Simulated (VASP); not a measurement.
```xyz
5
Lattice="3.8020 0.0000 0.0000 0.0000 3.8020 0.0000 0.0000 0.0000 3.8020" Properties=species:S:1:pos:R:3 pbc="T T T"
Cd     0.0000     0.0000     0.0000
Ni     1.9010     1.9010     0.0000
Ni     0.0000     1.9010     1.9010
Ni     1.9010     0.0000     1.9010
N      1.9010     1.9010     1.9010
```

The numbers are results of PBEsol GGA with spin-orbit coupling, VASP's PBE PAW potentials (set 64) (plane waves; VASP), not measurements. Run with 520 eV cut-off, 7×7×7 Γ-centred mesh, Gaussian smearing of 0.050 eV, potentials Cd Ni N.

Task: The job: CdNi3N (space group Pm-3m), 5 atoms, PBEsol+SOC, static run, 520 eV, 7×7×7 Γ-centred mesh, then bands along six high-symmetry lines of 8 k-points each. Roughly how much core time does it take on a busy server core?

Result: About 9 core-minutes (one run on a shared machine, a rough figure). It had 20 irreducible k-points on the mesh, 56 bands, up to 2982 plane-wave coefficients per band (both spinor components together) and 16 electronic steps, besides the band lines.

The structure comes from a computed database's CdNi3N entry (Pm-3m); how it stands against other phases isn't given here. It was relaxed first.
